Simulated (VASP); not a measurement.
A 71-atom supercell of ZnO (wurtzite) holds O vacancy in charge state +0. Its atoms are relaxed twice in PBE, with the total moment held at 0 and at 2 μB, and HSE06 energies are then taken at these fixed structures. The numbers are results of HSE06 screened hybrid, VASP's PBE PAW potentials (set 64) (plane waves; VASP), not measurements. Run with PREC = Normal, LREAL = Auto, ISYM = 0, EDIFF = 1E-5, 400 eV cut-off, 1×1×1 Γ-centred mesh, Gaussian smearing of 0.050 eV, potentials Zn O.

The supercell is sampled at Γ alone, which is coarse: total energies, pressure and levels can be off, energies of defects by several tenths of an eV.

Q: Which spin state lies lower, and by how much?

A: The state with 0 μB lies lower, by 1.37 eV.

The cell is a supercell with a defect, built from ZnO (wurtzite). The cell's shape comes from a PBE relaxation.
